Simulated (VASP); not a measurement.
CdI$_{2}$ (1T layered) is relaxed at rising pressure, each step from the one before. Symmetry mostly holds the structure type, and other phases were not tried. The mesh follows the cell, and a change of mesh leaves a small step in the series.

Data:

```yaml
crystal:
  lattice:
    - [2.11470, -3.66277, 0.00000]
    - [2.11470, 3.66277, 0.00000]
    - [0.00000, 0.00000, 6.91593]
  atoms:
    - { symbol: Cd, position: [0.00000, 0.00000, 0.00000] }
    - { symbol: I, position: [0.33333, 0.66667, 0.24665] }
    - { symbol: I, position: [0.66667, 0.33333, 0.75335] }
```

Method: PBEsol GGA, VASP's PBE PAW potentials (set 64) (plane waves; VASP). Run with 500 eV cut-off, 6×6×4 Γ-centred mesh, Gaussian smearing of 0.050 eV (at 45 GPa first-order Methfessel–Paxton smearing of 0.1 eV), potentials Cd I. The mesh is that at 0 GPa.

Without a dispersion term in the relaxation, distances and binding between the weakly bound layers, chains or molecules are unreliable, and so is what depends on them.

```csv
P (GPa),V (Å³/atom),H − H(0) (eV/atom),space group,k-mesh
0,35.71,0.000,P-3m1,6×6×4
5,29.93,1.004,P-3m1,6×6×4
10,27.52,1.896,P-3m1,7×7×4
20,24.57,3.515,P-3m1,7×7×4
30,22.71,4.987,P-3m1,7×7×4
45,20.67,7.010,P-3m1,10×10×5
```

Pressures at which the relaxation failed are left out.
